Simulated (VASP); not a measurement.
Here is the system:

```xyz
4
Lattice="1.5338 -2.7108 0.0000 1.5338 2.7108 0.0000 0.0000 0.0000 5.0117" Properties=species:S:1:pos:R:3 pbc="T T T"
Al     1.5338    -0.8990     2.5109
Al     1.5338     0.8990     0.0050
N      1.5338    -0.8947     4.4153
N      1.5338     0.8947     1.9094
```

The numbers are results of PBE GGA, VASP's PBE PAW potentials (set 64) (plane waves; VASP 6.6.1), not measurements. Settings: 600 eV cut-off, 8×8×4 Γ-centred mesh, Gaussian smearing of 0.050 eV, potentials Al N.

### Question
What does the run give for the energy per atom (σ→0), pressure?

### Answer

The energy per atom (σ→0) is -7.441 eV/atom and the pressure comes out as 4.03 GPa.

The compound is AlN in the wurtzite structure. This cell was strained or had an atom moved on purpose. Symmetry was kept, so distortions that lower it aren't found.
